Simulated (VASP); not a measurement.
## TeMoS: computed properties

The numbers are results of PBEsol GGA, VASP's PBE PAW potentials (set 64) (plane waves; VASP), not measurements.

```yaml
space_group: P3m1 (156)
cell: a = 3.305 Å, b = 3.305 Å, c = 18.982 Å, α = 90.00°, β = 90.00°, γ = 120.00°
band gap (over mesh and band path): none (metal, semimetal or under 0.01 eV)
```

```
MoSTe
1.0
    3.30477     0.00000     0.00000
   -1.65239     2.86202     0.00000
    0.00000     0.00000    18.98184
Te Mo S
2 2 2
Direct
  0.33333   0.66667   0.57214
  0.33333   0.66667   0.37360
  0.33333   0.66667   0.12887
  0.66667   0.33333   0.47298
  0.66667   0.33333   0.04964
  0.66667   0.33333   0.20838
```

The cell holds vacuum, so volume and density refer to the whole cell. The cell holds a wide vacuum, so values per volume refer to the whole cell. Unless said otherwise, spin-orbit coupling is left out, though it shifts the bands of the heavy elements here.

The cell is a bilayer with vacuum, one MoS2 layer on one MoTe2 layer, not a Janus MoSTe sheet. It is built from a database entry that may be metastable or hypothetical. Both layers share one in-plane lattice, which stretches MoS2 and compresses MoTe2, and the missing gap belongs to this strained stack. The length c includes the vacuum and is no property of the material.
